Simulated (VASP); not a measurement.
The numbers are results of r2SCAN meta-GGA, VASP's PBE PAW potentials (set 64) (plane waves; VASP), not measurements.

VASP input:

**KPOINTS**
```
Automatic mesh
0
Gamma
11 11 11
0 0 0
```

POSCAR:
```
Cr
1.0
  2.9614736429   0.0000000000   0.0000000000
  0.0000000000   2.9614736429   0.0000000000
  0.0000000000   0.0000000000   2.9614736429
Cr
2
Cartesian
  0.0000000000   0.0000000000   0.0000000000
  1.4807368215   1.4807368215   1.4807368215
```

INCAR:
```
ALGO=Normal
EDIFF=1E-6
EDIFFG=-0.01
ENCUT=400
IBRION=2
ISIF=3
ISMEAR=1
ISPIN=2
LASPH=T
LCHARG=F
LMAXMIX=4
LMIXTAU=T
LORBIT=10
LREAL=F
LWAVE=F
MAGMOM=2.7 -2.7
METAGGA=R2SCAN
NELM=100
NSW=60
PREC=Accurate
SIGMA=0.1
SYSTEM=Cr
```

POTCAR, in this order: Cr_pv (PBE.64 set). Program: vasp_std.

Q: Estimate the energy per atom (σ→0), cell moment, band gap (on the k-mesh).

A: 
| Property | Value |
|---|---|
| energy per atom (σ→0) | -15.079 eV/atom |
| cell moment | 0.00 μB |
| band gap (on the k-mesh) | none (metal, semimetal or under 0.01 eV) |

**OSZICAR**
```
...
DAV:  14    -0.301576408509E+02    0.49348E-05   -0.37281E-04  4480   0.119E-01    0.143E-01
DAV:  15    -0.301576325620E+02    0.82889E-05   -0.94147E-05  4072   0.125E-01    0.565E-02
DAV:  16    -0.301576125688E+02    0.19993E-04   -0.10697E-05  5224   0.247E-02    0.172E-02
DAV:  17    -0.301576016396E+02    0.10929E-04   -0.39628E-07  2048   0.556E-03    0.928E-03
DAV:  18    -0.301576060642E+02   -0.44247E-05   -0.17844E-07  1896   0.509E-03    0.134E-03
DAV:  19    -0.301576075480E+02   -0.14838E-05   -0.42730E-08  1888   0.170E-03    0.785E-04
DAV:  20    -0.301576071998E+02    0.34824E-06   -0.18574E-08  1888   0.963E-04
   1 F= -.30157607E+02 E0= -.30157553E+02  d E =-.301576E+02  mag=    -0.0000
```

The compound is Cr in the bcc, AFM order structure. It was relaxed first, which changed the volume by +9 %. The start is the result of an earlier pass.
